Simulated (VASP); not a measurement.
# AlGaP2 (an interface model) in VASP: notebook

One crystal, AlGaP2 (an interface model), is run at these levels: PBE; tasks: relaxation of cell and atoms, electrostatic potential.

Program: VASP 6.6.1. These are calculated values, not measurements. Logs are shortened: lines on timing, memory, paths and dates and some standing lists are left out, and cuts for length are marked.

## Step 1: The structure

The cell holds a interface, 32 atoms: a = 3.862 Å, b = 5.462 Å, c = 30.900 Å, α = 90.00°, β = 90.00°, γ = 90.00°.

## Step 2: Relaxation of cell and atoms, PBE

INCAR

```
  ALGO = Normal
  EDIFF = 1E-6
  EDIFFG = -0.02
  ENCUT = 600
  GGA = PE
  IBRION = 2
  ISIF = 3
  ISMEAR = 0
  KPAR = 8
  LASPH = True
  LATTICE_CONSTRAINTS = .FALSE. .FALSE. .TRUE.
  LCHARG = False
  LREAL = False
  LWAVE = False
  NELM = 100
  NSW = 40
  PREC = Accurate
  SIGMA = 0.05
```

KPOINTS

```
k-points
0
Gamma
  6 4 1
```

POSCAR

```
AlGaP2
1.0
    3.8624266839      0.0000000000      0.0000000000
    0.0000000000      5.4622962000      0.0000000000
    0.0000000000      0.0000000000     30.8995691398
Al P Ga
8 16 8
Direct
    0.0000000000      0.0000000000      0.0000000000
    0.5000000000      0.5000000000      0.0627686207
    0.0000000000      0.0000000000      0.1255372413
    0.5000000000      0.5000000000      0.1883058620
    0.0000000000      0.0000000000      0.2510744826
    0.5000000000      0.5000000000      0.3138431033
    0.0000000000      0.0000000000      0.3766117239
    0.5000000000      0.5000000000      0.4393803446
    0.0000000000      0.2500000000      0.0627686207
    0.5000000000      0.7500000000      0.0000000000
    0.0000000000      0.2500000000      0.1883058620
    0.5000000000      0.7500000000      0.1255372413
    0.0000000000      0.2500000000      0.3138431033
    0.5000000000      0.7500000000      0.2510744826
    0.0000000000      0.2500000000      0.4393803446
    0.5000000000      0.7500000000      0.3766117239
    0.0000000000      0.2500000000      0.5643803446
    0.5000000000      0.7500000000      0.5021489652
    0.0000000000      0.2500000000      0.6888431033
    0.5000000000      0.7500000000      0.6266117239
    0.0000000000      0.2500000000      0.8133058620
    0.5000000000      0.7500000000      0.7510744826
    0.0000000000      0.2500000000      0.9377686207
    0.5000000000      0.7500000000      0.8755372413
    0.0000000000      0.0000000000      0.5021489652
    0.5000000000      0.5000000000      0.5643803446
    0.0000000000      0.0000000000      0.6266117239
    0.5000000000      0.5000000000      0.6888431033
    0.0000000000      0.0000000000      0.7510744826
    0.5000000000      0.5000000000      0.8133058620
    0.0000000000      0.0000000000      0.8755372413
    0.5000000000      0.5000000000      0.9377686207
```

Potentials or basis: VASP PAW PBE potentials, release 64 (Al, P, Ga_d).

Launch:

```
$ cat potpaw_PBE.64/Al/POTCAR potpaw_PBE.64/P/POTCAR potpaw_PBE.64/Ga_d/POTCAR > POTCAR
$ mpirun -np 8 vasp_std > vasp.out
```

OUTCAR:

```text
EDIFF = 1E-6
   EDIFFG = -0.02
   ENCUT = 600
   GGA = PE
   IBRION = 2
   ISIF = 3
   ISMEAR = 0
   LASPH = True
   LREAL = False
   NELM = 100
   NSW = 40
   PREC = Accurate

 ion  position               nearest neighbor table
   1  0.000  0.000  0.000-  23 2.36  10 2.37  10 2.37   9 2.37
   2  0.500  0.500  0.063-   9 2.37   9 2.37  12 2.37  10 2.37
   3  0.000  0.000  0.126-  12 2.37  12 2.37   9 2.37  11 2.37
   4  0.500  0.500  0.188-  11 2.37  11 2.37  14 2.37  12 2.37
   5  0.000  0.000  0.251-  14 2.37  14 2.37  11 2.37  13 2.37
   6  0.500  0.500  0.314-  13 2.37  13 2.37  16 2.37  14 2.37
[... 24 lines left out ...]
  31  0.000  0.000  0.876-  21 2.36  23 2.36  24 2.37  24 2.37
  32  0.500  0.500  0.938-  10 2.36  24 2.36  23 2.37  23 2.37

  LATTYP: Found a simple orthorhombic cell.
 ALAT       =     3.8624266839
 B/A-ratio  =     1.4142135624
 C/A-ratio  =     8.0000403033

  Lattice vectors:

 A1 = (   3.8624266839,   0.0000000000,   0.0000000000)
 A2 = (   0.0000000000,   5.4622962000,   0.0000000000)
 A3 = (   0.0000000000,   0.0000000000,  30.8995691398)

Analysis of symmetry for initial positions (statically):
=====================================================================
 Subroutine PRICEL returns:
 Original cell was already a primitive cell.

 Routine SETGRP: Setting up the symmetry group for a
 simple orthorhombic supercell.

 Subroutine GETGRP returns: Found  2 space group operations
 (whereof  2 operations were pure point group operations)
 out of a pool of  8 trial point group operations.

The static configuration has the point symmetry C_1h.

Analysis of symmetry for dynamics (positions and initial velocities):
=====================================================================
 Subroutine PRICEL returns:
 Original cell was already a primitive cell.

 Routine SETGRP: Setting up the symmetry group for a
 simple orthorhombic supercell.

 Subroutine GETGRP returns: Found  2 space group operations
 (whereof  2 operations were pure point group operations)
 out of a pool of  8 trial point group operations.

The dynamic configuration has the point symmetry C_1h.

 Subroutine INISYM returns: Found  2 space group operations
 (whereof  2 operations are pure point group operations),
 and found     1 'primitive' translations

----------------------------------------------------------------------------------------

                                     Primitive cell

  volume of cell :     651.9104

  direct lattice vectors                    reciprocal lattice vectors
     3.862426684  0.000000000  0.000000000     0.258904591  0.000000000  0.000000000
     0.000000000  5.462296200  0.000000000     0.000000000  0.183073192  0.000000000
     0.000000000  0.000000000 30.899569140     0.000000000  0.000000000  0.032362911

  length of vectors
     3.862426684  5.462296200 30.899569140     0.258904591  0.183073192  0.032362911

  position of ions in fractional coordinates (direct lattice)
     0.000000000  0.000000000  0.000000000
     0.500000000  0.500000000  0.062768621
     0.000000000  0.000000000  0.125537241
     0.500000000  0.500000000  0.188305862
     0.000000000  0.000000000  0.251074483
     0.500000000  0.500000000  0.313843103
[... 24 lines left out ...]
     0.000000000  0.000000000  0.875537241
     0.500000000  0.500000000  0.937768621

  ion indices of the primitive-cell ions
   primitive index   ion index
                 1           1
                 2           2
                 3           3
                 4           4
                 5           5
                 6           6
[... 24 lines left out ...]
                31          31
                32          32

----------------------------------------------------------------------------------------

 KPOINTS: k-points

Automatic generation of k-mesh.
 Grid dimensions read from file:
 generate k-points for:    6    4    1

 Generating k-lattice:

  Cartesian coordinates                     Fractional coordinates (reciprocal lattice)
     0.043150765  0.000000000  0.000000000     0.166666667  0.000000000  0.000000000
     0.000000000  0.045768298  0.000000000     0.000000000  0.250000000  0.000000000
     0.000000000  0.000000000  0.032362911     0.000000000  0.000000000  1.000000000

  Length of vectors
     0.043150765  0.045768298  0.032362911

  Shift w.r.t. Gamma in fractional coordinates (k-lattice)
     0.000000000  0.000000000  0.000000000

 Subroutine IBZKPT returns following result:
 ===========================================

 Found     12 irreducible k-points:

 Following reciprocal coordinates:
            Coordinates               Weight
  0.000000  0.000000  0.000000      1.000000
  0.166667  0.000000  0.000000      2.000000
  0.333333  0.000000  0.000000      2.000000
  0.500000  0.000000  0.000000      1.000000
  0.000000  0.250000  0.000000      2.000000
  0.166667  0.250000  0.000000      4.000000
  0.333333  0.250000  0.000000      4.000000
  0.500000  0.250000  0.000000      2.000000
  0.000000  0.500000  0.000000      1.000000
  0.166667  0.500000  0.000000      2.000000
  0.333333  0.500000  0.000000      2.000000
  0.500000  0.500000  0.000000      1.000000
   k-points           NKPTS =     12   k-points in BZ     NKDIM =     12   number of bands    NBANDS=    124
   number of dos      NEDOS =    301   number of ions     NIONS =     32
   total plane-waves  NPLWV = 384000
   dimension x,y,z NGX =    32 NGY =   48 NGZ =  250
   dimension x,y,z NGXF=    64 NGYF=   96 NGZF=  500
   ions per type =               8  16   8
   NGX,Y,Z   is equivalent  to a cutoff of  13.77, 14.61, 13.45 a.u.
   NGXF,Y,Z  is equivalent  to a cutoff of  27.55, 29.22, 26.90 a.u.
 SYSTEM =  unknown system
   PREC   = accura    normal or accurate (medium, high low for compatibility)
   ISTART =      0    job   : 0-new  1-cont  2-samecut
   ICHARG =      2    charge: 1-file 2-atom 10-const
   ISPIN  =      1    spin polarized calculation?
   LNONCOLLINEAR =      F non collinear calculations
   LSORBIT =      F    spin-orbit coupling
   LASPH  =      T    aspherical Exc in radial PAW
   ENCUT  =  600.0 eV  44.10 Ry    6.64 a.u.   7.71 10.91 61.71*2*pi/ulx,y,z
   NELM   =    100;   NELMIN=  2; NELMDL= -5     # of ELM steps
   EDIFF  = 0.1E-05   stopping-criterion for ELM
   LREAL  =      F    real-space projection
   EDIFFG = -.2E-01   stopping-criterion for IOM
   NSW    =     40    number of steps for IOM
   IBRION =      2    ionic relax: 0-MD 1-quasi-New 2-CG
   NFREE  =      1    steps in history (QN), initial steepest desc. (CG)
   ISIF   =      3    stress and relaxation
   ISYM   =      2    0-nonsym 1-usesym 2-fastsym
   POTIM  = 0.5000    time-step for ionic-motion
   TEBEG  =    0.0;   TEEND  =   0.0 temperature during run
   PSTRESS=    0.0 pullay stress
   NELECT =     208.0000    total number of electrons
   NUPDOWN=      -1.0000    fix difference up-down
   EMIN   =  10.00;   EMAX   =-10.00  energy-range for DOS
   EFERMI =   0.00;   METHOD = LEGACY
   ISMEAR =     0;   SIGMA  =   0.05  broadening in eV -4-tet -1-fermi 0-gaus
   EFERMI_NEDOS =   21; number of points for ismear=-14 and -15
   IALGO  =     38    algorithm
   IMIX   =      4    mixing-type and parameters
     AMIX     =   0.40;   BMIX     =  1.00
     AMIX_MAG =   1.60;   BMIX_MAG =  1.00
  volume/ion in A,a.u.               =      20.37       137.48
  Fermi-wavevector in a.u.,A,eV,Ry     =   1.118665  2.113970 17.026479  1.251411
  Thomas-Fermi vector in A             =   2.255298
   LORBIT       =      0    0 simple, 1 ext, 2 COOP (PROOUT), +10 PAW based schemes
   GGA     = PE    functional components
   LHFCALC =     F    Hartree Fock is set to
   AEXX    =    0.0000 exact exchange contribution
   IVDW    =     0    specifies the selected vdW correction
   LEPSILON=     F    determine dielectric tensor
   LRPA    =     F    only Hartree local field effects (RPA)
 conjugate gradient relaxation of ions
 non-spin polarized calculation
 Gauss-broadening in eV      SIGMA  =   0.05
  energy-cutoff  :      600.00
  volume of cell :      651.91
 maximum number of plane-waves:     21840
 NGX is ok and might be reduce to    32
   NGX = 15   NGY = 21   NGZ =123

--------------------------------------- Ionic step        1  -------------------------------------------

 number of electron     208.0000049 magnetization

 Free energy of the ion-electron system (eV)
  ---------------------------------------------------
  ext. energy  EPLUGINS =         0.00000000
  ---------------------------------------------------
  free energy    TOTEN  =      -155.88265031 eV

  energy without entropy =     -155.88265031  energy(sigma->0) =     -155.88265031

------------------------ aborting loop because EDIFF is reached ----------------------------------------

  FORCE on cell =-STRESS in cart. coord.  units (eV):
  Direction    XX          YY          ZZ          XY          YZ          ZX
  --------------------------------------------------------------------------------------
  -------------------------------------------------------------------------------------
  Total        8.3269227      7.9052358      8.1135116      0.0000000      0.0006064      0.0000000
  in kB       20.4647856     19.4284205     19.9402926      0.0000000      0.0014902      0.0000000
  external PRESSURE =      19.9444995 kB  Pullay stress =       0.0000000 kB
[... 179 lines left out ...]
  FREE ENERGIE OF THE ION-ELECTRON SYSTEM (eV)
  ---------------------------------------------------
  free  energy   TOTEN  =      -155.9283518488 eV

  energy  without entropy=     -155.9283518488  energy(sigma->0) =     -155.92835185

[... ionic steps 4 to 12 ...]

--------------------------------------- Ionic step       13  -------------------------------------------

 number of electron     208.0000043 magnetization

------------------------ aborting loop because EDIFF is reached ----------------------------------------
[... 127 lines left out ...]
--------------------------------------- Ionic step       15  -------------------------------------------

 number of electron     208.0000043 magnetization

 Free energy of the ion-electron system (eV)
  ---------------------------------------------------
  ext. energy  EPLUGINS =         0.00000000
  ---------------------------------------------------
  free energy    TOTEN  =      -155.93797311 eV

  energy without entropy =     -155.93797311  energy(sigma->0) =     -155.93797311

 E-fermi :   4.9100     XC(G=0):  -9.4514

 val. band max:        4.6785424806   @ k =   0.0000   0.0000   0.0000
 cond. band min:       5.9535033703   @ k =   0.0000   0.0000   0.0000
 fundamental gap:      1.2749608897
 Fermi energy:         4.9099564956

 k-point     1 :       0.0000    0.0000    0.0000
  band No.  band energies     occupation
      1      -9.9378      2.00000
      2      -9.9275      2.00000
      3      -9.9164      2.00000
      4      -9.9021      2.00000
      5      -9.8849      2.00000
      6      -9.8681      2.00000
[... 1417 lines left out ...]
    115       8.4415      0.00000
    116       8.4421      0.00000
 [bands above 116 left out]

------------------------ aborting loop because EDIFF is reached ----------------------------------------

  FORCE on cell =-STRESS in cart. coord.  units (eV):
  Direction    XX          YY          ZZ          XY          YZ          ZX
  --------------------------------------------------------------------------------------
  -------------------------------------------------------------------------------------
  Total        6.7808924      4.7465588     -0.1110588      0.0000000      0.0034530      0.0000000
  in kB       16.4592340     11.5213039     -0.2695726      0.0000000      0.0083814      0.0000000
  external PRESSURE =       9.2369884 kB  Pullay stress =       0.0000000 kB
[... 47 lines left out ...]
  FREE ENERGIE OF THE ION-ELECTRON SYSTEM (eV)
  ---------------------------------------------------
  free  energy   TOTEN  =      -155.9379731053 eV

  energy  without entropy=     -155.9379731053  energy(sigma->0) =     -155.93797311

 reached required accuracy - stopping structural energy minimisation
```

It took 37 min on 8 MPI ranks of AMD EPYC 9R45 (Zen 5), shared host; peak memory 1.4 GiB.

What came out:

- Free energy: -155.9380 eV
- Relaxed volume: 20.63 Å³/atom
- Relaxed cell: a = 3.862 Å, b = 5.462 Å, c = 31.286 Å, α = 90.00°, β = 90.00°, γ = 90.00°
- Space group after relaxing (to 0.05 Å): Pmn2_1 (No. 31)
- Energy gained by relaxing: 1.7 meV/atom
- Ionic steps: 15
- Pressure after relaxing: 0.9 GPa
- Largest force after relaxing: 0.020 eV/Å
- Band gap on the k mesh: 1.28 eV, direct

Forces in eV/Å, atoms in the order of the input:
```
Al   0.000  0.008 -0.011
Al   0.000  0.002  0.007
Al   0.000  0.005  0.013
Al   0.000  0.002  0.008
Al   0.000  0.001  0.003
Al   0.000  0.001 -0.010
Al   0.000  0.002 -0.016
Al   0.000  0.006 -0.003
P    0.000 -0.008  0.004
P    0.000 -0.006 -0.013
P    0.000  0.001  0.014
P    0.000 -0.004  0.019
P    0.000  0.001 -0.015
P    0.000  0.001 -0.002
P    0.000 -0.005 -0.001
P    0.000 -0.007 -0.015
P    0.000 -0.007 -0.003
P    0.000 -0.003  0.017
P    0.000 -0.010 -0.010
P    0.000 -0.007 -0.015
P    0.000 -0.011  0.012
P    0.000 -0.010 -0.001
P    0.000 -0.003 -0.002
P    0.000 -0.007  0.015
Ga   0.000  0.006  0.005
Ga   0.000  0.003 -0.008
Ga   0.000  0.008 -0.014
Ga   0.000  0.009 -0.010
Ga   0.000  0.010  0.000
Ga   0.000  0.012  0.009
Ga   0.000  0.005  0.016
Ga   0.000  0.004  0.007
```

Step by step:
```
step  energy change (eV)  largest force (eV/Å)  pressure (GPa)  volume (Å³)
   1              0.0000                0.1429            1.99       651.91
   2             -0.0452                0.1165            0.96       659.88
   3             -0.0457                0.1085            1.06       659.09
   4             -0.0524                0.0406            0.95       659.87
   5             -0.0527                0.0352            0.92       660.06
   6             -0.0527                0.0356            0.92       660.08
   7             -0.0531                0.0257            0.91       660.11
   8             -0.0534                0.0367            0.91       660.15
   9             -0.0535                0.0606            0.90       660.22
  10             -0.0535                0.0500            0.90       660.19
  11             -0.0537                0.0439            0.91       660.15
  12             -0.0543                0.0247            0.93       660.03
  13             -0.0548                0.0353            0.97       659.80
  14             -0.0552                0.0231            0.93       659.97
  15             -0.0553                0.0196            0.92       660.07
```

Final structure:
```
Al P Ga
1.0
     3.86243    0.00000    0.00000
     0.00000    5.46230    0.00000
     0.00000    0.00000   31.28616
Al P Ga
8 16 8
Direct
  0.00000 0.00064 0.00085
  0.50000 0.50105 0.06322
  0.00000 0.00106 0.12578
  0.50000 0.50123 0.18839
  0.00000 0.00131 0.25108
  0.50000 0.50123 0.31377
  0.00000 0.00111 0.37643
  0.50000 0.50062 0.43884
  0.00000 0.24945 0.06328
  0.50000 0.74974 0.00085
  0.00000 0.24897 0.18838
  0.50000 0.74922 0.12575
  0.00000 0.24903 0.31380
  0.50000 0.74892 0.25108
  0.00000 0.24979 0.43883
  0.50000 0.74931 0.37638
  0.00000 0.24921 0.56392
  0.50000 0.74844 0.50125
  0.00000 0.24933 0.68876
  0.50000 0.74917 0.62641
  0.00000 0.24932 0.81334
  0.50000 0.74937 0.75107
  0.00000 0.24839 0.93837
  0.50000 0.74931 0.87572
  0.00000 0.00058 0.50147
  0.50000 0.50094 0.56393
  0.00000 0.00059 0.62638
  0.50000 0.50042 0.68878
  0.00000 0.00035 0.75105
  0.50000 0.50039 0.81337
  0.00000 0.00084 0.87572
  0.50000 0.50066 0.93814
```

(Continued in part 2 of 2.)
